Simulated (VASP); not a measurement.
## FeB (space group Cmcm): computed properties

The numbers are results of LDA (Ceperley-Alder, Perdew-Zunger), VASP's LDA PAW potentials (set 64) (plane waves; VASP 6.6.1), not measurements.

```yaml
space_group: Cmcm (63)
cell: a = 2.6121 Å, b = 7.2513 Å, c = 3.1269 Å, α = β = γ = 90.00°
volume_per_atom: 7.40 Å³/atom
band gap (over mesh and band path): none (metal, semimetal or under 0.01 eV)
band_gap_with_spin_orbit_coupling: none (metallic)
density: 7.48 g/cm³
```

```
CELL_PARAMETERS angstrom
      1.30604    -3.62566     0.00000
      1.30604     3.62566     0.00000
      0.00000     0.00000     3.12692
ATOMIC_POSITIONS crystal
  Fe 0.86020 0.13980 0.75000
  Fe 0.13980 0.86020 0.25000
  B  0.57591 0.42409 0.75000
  B  0.42409 0.57591 0.25000
```

The structure comes from a computed database's FeB entry (Cmcm); how it stands against other phases isn't given here. It was relaxed first, which changed the volume by -8 %. All values here are for a non-magnetic state. FeB is known as a ferromagnet, so a magnetic state may lie lower in energy and have a different cell. Symmetry was kept, so distortions that lower it aren't found.
